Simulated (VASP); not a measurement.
# Screened Coulomb integrals of an active space by constrained RPA for 8 molecules with fluorine

PBE, constrained RPA for the effective Coulomb interaction, VASP 6.6.1. Room added around the molecule (Å): 8; Cutoff of the response function (eV): 80; k mesh: 1 × 1 × 1; ENCUT (eV): 490.

| System | SMILES | Target states |
|---|---|---|
| VSF₃ | [F][V]([F])([F])=[S] | HOMO-1 to LUMO+1 |
| NbSF₃ | [F][Nb]([F])([F])=[S] | HOMO-1 to LUMO+1 |
| ScHClOF | [OH][Sc]([F])[Cl] | HOMO-1 to LUMO+1 |
| CrClO₂F | [O]=[Cr](=[O])([F])[Cl] | HOMO-1 to LUMO+1 |
| TiCl₃F | [F][Ti]([Cl])([Cl])[Cl] | HOMO-2 to LUMO+1 |
| TiClF₃ | [F][Ti]([F])([F])[Cl] | HOMO-1 to LUMO+1 |
| VSCl₂F | [F][V](=[S])([Cl])[Cl] | HOMO-1 to LUMO+1 |
| C₂HSeF | FC1=C[Se]1 | HOMO-1 to LUMO+1 |

Order these by screened Coulomb integral, mean over all pairs of target states, the largest first.

## Answer

| System | Screened Coulomb integral, mean over all pairs of target states (eV) | Bare Coulomb integral, mean over all pairs (eV) |
|---|---|---|
| TiClF₃ | 7.52 | 10.47 |
| VSF₃ | 7.37 | 10.58 |
| CrClO₂F | 7.25 | 9.81 |
| ScHClOF | 7.03 | 9.26 |
| NbSF₃ | 6.95 | 9.10 |
| C₂HSeF | 6.82 | 8.44 |
| VSCl₂F | 6.25 | 9.41 |
| TiCl₃F | 6.04 | 8.10 |

Limits: noted for VSF₃, NbSF₃, TiClF₃: bands 19 and 20 have equal energies; bands 21 and 22 have equal energies, and equal levels are mixed arbitrarily, so single integrals with them aren't fixed; noted for TiCl₃F: bands 18 and 19 have equal energies; bands 21 and 22 have equal energies, and equal levels are mixed arbitrarily, so single integrals with them aren't fixed.

## Input for VSCl₂F

INCAR.step1:
```
SYSTEM = VSCl2F
ENCUT    = 490            ! plane-wave cutoff, eV
PREC     = Accurate       ! precision mode
ISMEAR   = -1             ! smearing method
SIGMA    = 0.02           ! smearing width, eV
LASPH    = .TRUE.         ! aspherical terms in the spheres
EDIFF    = 1E-7           ! SCF threshold, eV
GGA      = PE             ! functional
ALGO     = Normal         ! electronic algorithm
NELM     = 150            ! most SCF steps
LWAVE    = .TRUE.         ! write WAVECAR
LCHARG   = .FALSE.        ! write CHGCAR
```

INCAR.step2, as INCAR.step1 but for:
```
- NELM = 150
+ NELM = 40
+ NELMIN = 12
+ NBANDS = 425
+ LOPTICS = .TRUE.
```

INCAR.step3:
```
ENCUT = 490
PREC = Accurate
ISMEAR = -1
SIGMA = 0.02
LASPH = T
GGA = PE
ALGO = CRPA
NBANDS = 428
ENCUTGW = 80
PRECFOCK = Fast
LOCALIZED_BASIS = BLOCH
LWAVE = F
LCHARG = F
NCRPA_BANDS = 19 20 21 22
NTARGET_STATES = 19 20 21 22
```

KPOINTS:
```
k-points
0
Gamma
  1 1 1
```

POSCAR:
```
VSCl2F
1.0
   11.2600000000      0.0000000000      0.0000000000
    0.0000000000     11.1300000000      0.0000000000
    0.0000000000      0.0000000000     10.7400000000
F V S Cl
1 1 1 2
Direct
    0.4874467100      0.4418418700      0.6277327800
    0.5077309000      0.4584007200      0.4710102400
    0.6447735300      0.3594249800      0.4184869700
    0.3552264700      0.3989398000      0.3722672200
    0.5446936100      0.6405750200      0.4266340700
```

Commands (each step's output is kept before the next begins):
```
cat potpaw_PBE.64/F_GW/POTCAR potpaw_PBE.64/V_sv_GW/POTCAR potpaw_PBE.64/S_GW/POTCAR potpaw_PBE.64/Cl_GW/POTCAR > POTCAR
cp INCAR.step1 INCAR
mpirun -np 4 vasp_std > vasp.out
cp INCAR.step2 INCAR
mpirun -np 4 vasp_std > vasp.out
cp INCAR.step3 INCAR
mpirun -np 4 vasp_std > vasp.out
```

Run times: 8 timed runs behind this (inputs of 5 atoms) took 2.1 to 6.1 min of wall time each (median 4 min), on 4 MPI ranks of various Intel Xeon processors. The hosts were shared, so the times are rough.
